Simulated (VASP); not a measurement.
# YbCu4Au: structure and properties in VASP, part 6 of 12

Wanted: the relaxed cell of YbCu4Au and its properties. Left out of this account: 1 further run (vcrelax: its energy ran away). The start is a computed cell from the Materials Project.

VASP 6.6.1, plane waves and PAW; the level of theory is named at each step.

Still holding for the runs below: The k-mesh is coarse for a metal. DFT+U on an f shell has many metastable occupations, and no search among them was made. A U on the itinerant d states of such a compound is hard to justify; it moves the bands at the Fermi level.

So far. Step 5 (Magnetic order: antiferromagnetic, q = (1/2, 1/2, 0)): The energy lies +2.5 meV an atom from the first pattern, a difference of sampling, since both runs hold the same state. The moments fall under 0.1 μB, and the mesh shows no gap. Step 6 (The orders side by side): All patterns lost their moments. Runs that ended non-magnetic differ by up to 5.6 meV an atom among themselves, which is the error from the unlike meshes of the cells. The session goes on with moments started at or near zero.

## Step 7: Second relaxation

This step: LDA, DFT+U (Cu d 4 eV, Yb f 5 eV), zero-moment start; plane waves and PAW (Yb, Cu, Au) (VASP 6.6.1).

System of this step: YbCu4Au. It takes space group F-43m (No. 216, cubic). Conventional cell: a = 6.902 Å, b = 6.902 Å, c = 6.902 Å, α = 90.00°, β = 90.00°, γ = 90.00°. Nearest to Yb lie 12 Cu at 2.86 Å and 4 Au at 2.99 Å. Nearest to Cu lie 6 Cu at 2.43 to 2.45 Å and 3 Au at 2.86 Å and 3 Yb at 2.86 Å. Nearest to Au lie 12 Cu at 2.86 Å and 4 Yb at 2.99 Å. Farther neighbours are not listed.

The start need not lie at this functional's minimum. ISIF = 3 frees volume, shape and positions, and EDIFFG sets the threshold on forces and stress at which the search stops.

Contents of INCAR:

```
SYSTEM = YbCu4Au
PREC = Accurate
ENCUT = 450
EDIFF = 1E-06
NELM = 150
ISMEAR = 1
SIGMA = 0.2
LREAL = .FALSE.
ALGO = Normal
GGA = CA
NBANDS = 51
ISPIN = 2
MAGMOM = -0 -0 -0 -0 -0 0
LDAU = .TRUE.
LDAUTYPE = 2
LDAUL = 3 2 -1
LDAUU = 5 4 0
LDAUJ = 0 0 0
LDAUPRINT = 1
LASPH = .TRUE.
LMAXMIX = 6
AMIX = 0.2
BMIX = 1E-04
AMIX_MAG = 0.8
BMIX_MAG = 1E-04
LORBIT = 11
LWAVE = .FALSE.
LCHARG = .FALSE.
KPAR = 8
IBRION = 2
NSW = 60
ISIF = 3
EDIFFG = -0.01
```

Contents of POSCAR:

```
YbCu4Au
1.0
    0.0000000000      3.4510244190      3.4510244190
    3.4510244190      0.0000000000      3.4510244190
    3.4510244190      3.4510244190      0.0000000000
Yb Cu Au
1 4 1
Direct
    0.0000000000      0.0000000000      0.0000000000
    0.3754854934      0.3754854934      0.3754854934
    0.8735435198      0.3754854934      0.3754854934
    0.3754854934      0.3754854934      0.8735435198
    0.3754854934      0.8735435198      0.3754854934
    0.7500000000      0.7500000000      0.7500000000
```

Contents of KPOINTS:

```
Automatic mesh
0
Gamma
6 6 6
0 0 0
```

PAW data sets: Yb, Cu and Au (PBE family, release 64).

The run is started by

```sh
$ mpirun -np 8 vasp_std
```

Output:

```text
[... set-up lines as in an earlier step ...]
 entering main loop
       N       E                     dE             d eps       ncg     rms          rms(c)
DAV:   1     0.704019580771E+03    0.70402E+03   -0.27768E+04  4882   0.792E+03
DAV:   2     0.144985908244E+03   -0.55903E+03   -0.51030E+03  3899   0.937E+02
DAV:   3    -0.777659575852E+01   -0.15276E+03   -0.14404E+03  3527   0.281E+02
DAV:   4    -0.241817569639E+02   -0.16405E+02   -0.15952E+02  4063   0.112E+02
DAV:   5    -0.278011209134E+02   -0.36194E+01   -0.36057E+01  6368   0.402E+01    0.677E+01
DAV:   6    -0.240361810378E+02    0.37649E+01   -0.17733E+01  6016   0.417E+02    0.449E+01
DAV:   7    -0.257414003101E+02   -0.17052E+01   -0.56071E+01  5008   0.189E+02    0.297E+01
DAV:   8    -0.246005466208E+02    0.11409E+01   -0.31351E+00  5824   0.768E+01    0.194E+01
DAV:   9    -0.233733202932E+02    0.12272E+01   -0.18060E+00  5090   0.192E+02    0.174E+01
DAV:  10    -0.231612358933E+02    0.21208E+00   -0.95114E-01  6168   0.439E+01    0.133E+01
DAV:  11    -0.231183197938E+02    0.42916E-01   -0.20716E+00  4928   0.715E+01    0.108E+01
DAV:  12    -0.229988669239E+02    0.11945E+00   -0.21932E+00  5848   0.252E+01    0.192E+00
DAV:  13    -0.230069093459E+02   -0.80424E-02   -0.76102E-02  6376   0.245E+00    0.982E-01
DAV:  14    -0.230060348387E+02    0.87451E-03   -0.92585E-03  6517   0.157E+00    0.564E-01
DAV:  15    -0.230052934526E+02    0.74139E-03   -0.16169E-03  5576   0.129E+00    0.496E-01
DAV:  16    -0.230073536573E+02   -0.20602E-02   -0.29756E-03  4959   0.196E+00    0.864E-01
DAV:  17    -0.230054696446E+02    0.18840E-02   -0.30159E-03  5159   0.219E+00    0.362E-01
DAV:  18    -0.230050592997E+02    0.41034E-03   -0.20663E-03  4941   0.156E+00    0.156E-01
DAV:  19    -0.230051080174E+02   -0.48718E-04   -0.39446E-04  5992   0.192E-01    0.168E-01
DAV:  20    -0.230051251575E+02   -0.17140E-04   -0.26954E-05  4560   0.137E-01    0.102E-01
DAV:  21    -0.230051344902E+02   -0.93327E-05   -0.18703E-05  4066   0.990E-02    0.973E-02
DAV:  22    -0.230051434490E+02   -0.89587E-05   -0.28003E-05  5405   0.249E-01    0.114E-01
DAV:  23    -0.230051413250E+02    0.21239E-05   -0.30460E-06  3038   0.749E-02    0.129E-01
DAV:  24    -0.230051397933E+02    0.15317E-05   -0.37665E-06  3389   0.418E-02    0.107E-01
DAV:  25    -0.230051402729E+02   -0.47960E-06   -0.21686E-06  2680   0.263E-02
   1 F= -.23005140E+02 E0= -.23000015E+02  d E =-.230051E+02  mag=     0.0000
 curvature:   0.00 expect dE= 0.000E+00 dE for cont linesearch  0.000E+00
 trial: gam= 0.00000 g(F)=  0.225E-04 g(S)=  0.238E-06 ort = 0.000E+00 (trialstep = 0.100E+01)
 search vector abs. value=  0.228E-04
 bond charge predicted
       N       E                     dE             d eps       ncg     rms          rms(c)
DAV:   1    -0.230051414895E+02   -0.16962E-05   -0.67350E-03  4200   0.483E-01    0.852E-02
DAV:   2    -0.230051640279E+02   -0.22538E-04   -0.50267E-04  5408   0.423E-01    0.634E-02
DAV:   3    -0.230051587764E+02    0.52515E-05   -0.51098E-05  4692   0.229E-01    0.347E-02
DAV:   4    -0.230051581802E+02    0.59624E-06   -0.77291E-06  3575   0.716E-02
   2 F= -.23005158E+02 E0= -.23000022E+02  d E =-.179073E-04  mag=     0.0000
[...]
3 F= -.23005159E+02 E0= -.23000016E+02  d E =-.183252E-04  mag=    -0.0000
[...]
4 F= -.23005159E+02 E0= -.23000021E+02  d E =-.191904E-04  mag=     0.0000
[...]
5 F= -.23005158E+02 E0= -.23000017E+02  d E =-.180230E-04  mag=     0.0000
 curvature:  -0.05 expect dE=-0.100E-04 dE for cont linesearch -0.217E-06
 ZBRENT: bisectioning
 opt :   1.5235  next Energy=   -23.005159 (dE=-0.191E-04)
 bond charge predicted
       N       E                     dE             d eps       ncg     rms          rms(c)
DAV:   1    -0.230051588633E+02   -0.67467E-06   -0.73691E-05  4367   0.516E-02    0.139E-02
DAV:   2    -0.230051588758E+02   -0.12484E-07   -0.47535E-06  2940   0.498E-02
   6 F= -.23005159E+02 E0= -.23000019E+02  d E =-.186029E-04  mag=    -0.0000
 curvature:  -0.28 expect dE=-0.820E-06 dE for cont linesearch -0.378E-06
 trial: gam= 0.00000 g(F)=  0.107E-05 g(S)=  0.191E-05 ort =-0.559E-05 (trialstep = 0.110E+01)
 search vector abs. value=  0.298E-05
 reached required accuracy - stopping structural energy minimisation
```

Wall time 36 s (8 MPI ranks of Intel Xeon 6975P-C (Granite Rapids), shared host); peak memory 2.6 GiB.

OUTCAR, selected parts (step 7):

```text
   k-points           NKPTS =     16   k-points in BZ     NKDIM =     16   number of bands    NBANDS=     51

   ENCUT  =  450.0 eV  33.07 Ry    5.75 a.u.   8.44  8.44  8.44*2*pi/ulx,y,z

   NELECT =      79.0000    total number of electrons

atom =   1  type =  1  l = 3

 onsite density matrix

spin component  1

  0.9806 -0.0000  0.0003 -0.0000  0.0000  0.0000  0.0000
 -0.0000  0.9822 -0.0000  0.0000 -0.0000 -0.0000 -0.0000
  0.0003 -0.0000  0.9805  0.0000  0.0000  0.0000 -0.0000
 -0.0000  0.0000  0.0000  0.9808  0.0000  0.0000  0.0000
  0.0000 -0.0000  0.0000  0.0000  0.9805 -0.0000 -0.0003
  0.0000 -0.0000  0.0000  0.0000 -0.0000  0.9802  0.0000
  0.0000 -0.0000 -0.0000  0.0000 -0.0003  0.0000  0.9806

spin component  2

 occupancies and eigenvectors

  o =  0.9802  v =  0.6124  0.0000 -0.7906  0.0000 -0.0000 -0.0000 -0.0000  0.0000  0.0000  0.0000  0.0000  0.0000  0.0000  0.0000      0.0000  0.0000  0.0000  0.0000  0.0000  0.0000  0.0000  0.0000  0.0000  0.0000  0.0000  0.0000  0.0000  0.0000
  o =  0.9802  v =  0.0000 -0.0000  0.0000 -0.0000 -0.7873 -0.0906 -0.6099  0.0000  0.0000  0.0000  0.0000  0.0000  0.0000  0.0000      0.0000  0.0000  0.0000  0.0000  0.0000  0.0000  0.0000  0.0000  0.0000  0.0000  0.0000  0.0000  0.0000  0.0000
  o =  0.9802  v =  0.0000  0.0000 -0.0000 -0.0000 -0.0716  0.9959 -0.0555  0.0000  0.0000  0.0000  0.0000  0.0000  0.0000  0.0000      0.0000  0.0000  0.0000  0.0000  0.0000  0.0000  0.0000  0.0000  0.0000  0.0000  0.0000  0.0000  0.0000  0.0000
  o =  0.9802  v =  0.0000  0.0000  0.0000  0.0000  0.0000  0.0000  0.0000  0.0000 -0.0000  0.0000 -0.0000 -0.6984  0.4687 -0.5410      0.0000  0.0000  0.0000  0.0000  0.0000  0.0000  0.0000  0.0000  0.0000  0.0000  0.0000  0.0000  0.0000  0.0000
  o =  0.9802  v =  0.0000  0.0000  0.0000  0.0000  0.0000  0.0000  0.0000  0.0000  0.0000 -0.0000 -0.0000  0.3705  0.8834  0.2870      0.0000  0.0000  0.0000  0.0000  0.0000  0.0000  0.0000  0.0000  0.0000  0.0000  0.0000  0.0000  0.0000  0.0000
  o =  0.9802  v =  0.0000  0.0000  0.0000  0.0000  0.0000  0.0000  0.0000  0.6124  0.0000 -0.7906  0.0000 -0.0000 -0.0000 -0.0000      0.0000  0.0000  0.0000  0.0000  0.0000  0.0000  0.0000  0.0000  0.0000  0.0000  0.0000  0.0000  0.0000  0.0000
  o =  0.9808  v =  0.0000  0.0000  0.0000  0.0000  0.0000  0.0000  0.0000  0.0000 -0.0000 -0.0000 -0.3377  0.5764 -0.0000 -0.7441      0.0000  0.0000  0.0000  0.0000  0.0000  0.0000  0.0000  0.0000  0.0000  0.0000  0.0000  0.0000  0.0000  0.0000
  o =  0.9808  v =  0.0000  0.0000  0.0000  0.0000  0.0000  0.0000  0.0000 -0.7906  0.0000 -0.6124  0.0000 -0.0000 -0.0000 -0.0000      0.0000  0.0000  0.0000  0.0000  0.0000  0.0000  0.0000  0.0000  0.0000  0.0000  0.0000  0.0000  0.0000  0.0000
  o =  0.9808  v =  0.0000  0.0000  0.0000  0.0000  0.0000  0.0000  0.0000  0.0000 -0.0000  0.0000  0.9412  0.2068  0.0000 -0.2670      0.0000  0.0000  0.0000  0.0000  0.0000  0.0000  0.0000  0.0000  0.0000  0.0000  0.0000  0.0000  0.0000  0.0000
  o =  0.9808  v =  0.0000 -0.0000  0.0000 -0.1649  0.6040 -0.0000 -0.7797  0.0000  0.0000  0.0000  0.0000  0.0000  0.0000  0.0000      0.0000  0.0000  0.0000  0.0000  0.0000  0.0000  0.0000  0.0000  0.0000  0.0000  0.0000  0.0000  0.0000  0.0000
  o =  0.9808  v = -0.7906  0.0000 -0.6124  0.0000 -0.0000 -0.0000 -0.0000  0.0000  0.0000  0.0000  0.0000  0.0000  0.0000  0.0000      0.0000  0.0000  0.0000  0.0000  0.0000  0.0000  0.0000  0.0000  0.0000  0.0000  0.0000  0.0000  0.0000  0.0000
  o =  0.9808  v =  0.0000 -0.0000 -0.0000 -0.9863 -0.1010 -0.0000  0.1304  0.0000  0.0000  0.0000  0.0000  0.0000  0.0000  0.0000      0.0000  0.0000  0.0000  0.0000  0.0000  0.0000  0.0000  0.0000  0.0000  0.0000  0.0000  0.0000  0.0000  0.0000
  o =  0.9822  v =  0.0000  0.0000  0.0000  0.0000  0.0000  0.0000  0.0000  0.0000  1.0000  0.0000  0.0000  0.0000 -0.0000 -0.0000      0.0000  0.0000  0.0000  0.0000  0.0000  0.0000  0.0000  0.0000  0.0000  0.0000  0.0000  0.0000  0.0000  0.0000
[...]
0.0000 -0.0033 -0.0000 -0.0033  0.9362

spin component  2

 occupancies and eigenvectors

  o =  0.9294  v = -0.0004 -0.5809 -0.0004 -0.5814 -0.5697  0.0000  0.0000  0.0000  0.0000  0.0000      0.0000  0.0000  0.0000  0.0000  0.0000  0.0000  0.0000  0.0000  0.0000  0.0000
  o =  0.9294  v = -0.6710  0.3359 -0.5697 -0.3351  0.0004  0.0000  0.0000  0.0000  0.0000  0.0000      0.0000  0.0000  0.0000  0.0000  0.0000  0.0000  0.0000  0.0000  0.0000  0.0000
  o =  0.9294  v =  0.0000  0.0000  0.0000  0.0000  0.0000 -0.2487 -0.4154 -0.2111 -0.6641 -0.5291      0.0000  0.0000  0.0000  0.0000  0.0000  0.0000  0.0000  0.0000  0.0000  0.0000
  o =  0.9294  v =  0.0000  0.0000  0.0000  0.0000  0.0000 -0.6233  0.5270 -0.5291 -0.0963  0.2111      0.0000  0.0000  0.0000  0.0000  0.0000  0.0000  0.0000  0.0000  0.0000  0.0000
  o =  0.9357  v =  0.5774  0.5774  0.0000 -0.5774  0.0000  0.0000  0.0000  0.0000  0.0000  0.0000      0.0000  0.0000  0.0000  0.0000  0.0000  0.0000  0.0000  0.0000  0.0000  0.0000
  o =  0.9357  v =  0.0000  0.0000  0.0000  0.0000  0.0000  0.5774  0.5774  0.0000 -0.5774  0.0000      0.0000  0.0000  0.0000  0.0000  0.0000  0.0000  0.0000  0.0000  0.0000  0.0000
  o =  0.9395  v =  0.0000 -0.4028 -0.0000 -0.4028  0.8219  0.0000  0.0000  0.0000  0.0000  0.0000      0.0000  0.0000  0.0000  0.0000  0.0000  0.0000  0.0000  0.0000  0.0000  0.0000
  o =  0.9395  v = -0.4652  0.2326  0.8219 -0.2326 -0.0000  0.0000  0.0000  0.0000  0.0000  0.0000      0.0000  0.0000  0.0000  0.0000  0.0000  0.0000  0.0000  0.0000  0.0000  0.0000
  o =  0.9395  v =  0.0000  0.0000  0.0000  0.0000  0.0000 -0.4652  0.2326  0.8219 -0.2326  0.0000      0.0000  0.0000  0.0000  0.0000  0.0000  0.0000  0.0000  0.0000  0.0000  0.0000
  o =  0.9395  v =  0.0000  0.0000  0.0000  0.0000  0.0000  0.0000 -0.4028 -0.0000 -0.4028  0.8219      0.0000  0.0000  0.0000  0.0000  0.0000  0.0000  0.0000  0.0000  0.0000  0.0000

 E-fermi :   6.9291

 spin component 1
 k-point     1 :       0.0000    0.0000    0.0000
  band No.  band energies     occupation
    ...
     36       6.0210      1.00000
     37       6.0210      1.00000
     38       6.8272      0.87517
     39       6.8272      0.87517
     40       6.8272      0.87517
     41       7.0180      0.16200
     42       9.6236     -0.00000
     43       9.6236     -0.00000
     44      10.1228     -0.00000
     45      11.7295      0.00000
    ...

 k-point     2 :       0.1667    0.0000    0.0000
  band No.  band energies     occupation
    ...
     36       6.0263      1.00000
     37       6.0263      1.00000
     38       6.0675      1.00000
     39       6.9083      0.58765
     40       6.9083      0.58765
     41       7.4477     -0.00076
     42       9.4900     -0.00000
     43       9.4900     -0.00000
     44      10.6957     -0.00000
     45      12.1075      0.00000
    ...

  Total        0.0088936      0.0088936      0.0088936     -0.0000000      0.0000000     -0.0000000
  in kB        0.1733668      0.1733668      0.1733668     -0.0000000      0.0000000     -0.0000000
  external PRESSURE =       0.1733668 kB  Pullay stress =       0.0000000 kB

 POSITION                                       TOTAL-FORCE (eV/Angst)
 -----------------------------------------------------------------------------------
      0.00000      0.00000      0.00000         0.000000      0.000000     -0.000000
      2.59198      2.59198      2.59198        -0.001360     -0.001360     -0.001360
      2.59198      4.30980      4.30980        -0.001360      0.001360      0.001360
      4.30980      4.30980      2.59198         0.001360      0.001360     -0.001360
      4.30980      2.59198      4.30980         0.001360     -0.001360      0.001360
      5.17634      5.17634      5.17634        -0.000000      0.000000      0.000000
 -----------------------------------------------------------------------------------
    total drift:                                0.000001      0.000001      0.000003

  FREE ENERGIE OF THE ION-ELECTRON SYSTEM (eV)
  ---------------------------------------------------
  free  energy   TOTEN  =       -23.0051588758 eV

  energy  without entropy=      -22.9897390612  energy(sigma->0) =      -23.00001894

 reached required accuracy - stopping structural energy minimisation

 magnetization (x)
# of ion       s       p       d       f       tot
--------------------------------------------------
    1       -0.000  -0.000  -0.000   0.000  -0.000
    2        0.000   0.000  -0.000   0.000  -0.000
    3        0.000   0.000  -0.000   0.000  -0.000
    4        0.000   0.000  -0.000   0.000  -0.000
    5        0.000   0.000  -0.000   0.000  -0.000
    6        0.000   0.000   0.000   0.000   0.000
--------------------------------------------------
tot         -0.000  -0.000  -0.000   0.000  -0.000

[... 3 parts as in an earlier step ...]

[... 12 further parts left out ...]
```

This run allows spin, but its moments start at zero, where symmetry between the spins tends to hold them. Its electron count is odd, so without a moment it is a metal by construction. The run keeps the 24 symmetry operations of its start, so it cannot find a distortion of lower symmetry.

Little changed from the start: no atom moved by 0.005 Å and no cell edge by 0.1 %.

This step gave:

```yaml
electrons: 79
bands: 51
irreducible_k_points: 16
symmetry_operations: 24
free_energy_toten: -23.01 eV
energy_at_zero_smearing: -23.00 eV
fermi_energy: 6.929 eV
pressure: 0.01734 GPa
scf_cycles_over_all_ionic_steps: 41
```

It ends with a largest force of 0.002 eV/Å and a pressure of 0.02 GPa. The volume moved by only 0.01 %, so the volume is settled.

(Part 6 of 12 ends here.)

[Lines on the potential files, build, host, timing and source positions are cut from VASP's logs without a mark.]

[Logs are printed without paths, hosts, clocks, repeated set-up lines and the standing remarks that a program may print on its own settings, such as how far it seeks lower states.]

[Hosts, paths, dates, database ids (printed as entryN), source tags and the programs' standing remarks are cut or masked in the printed files.]

[A measured line is paired with the nearest computed mode of its activity, which favours agreement.]

[In band tables of VASP the shares of atoms and orbitals are scaled to a sum of 1 inside the atoms' spheres.]
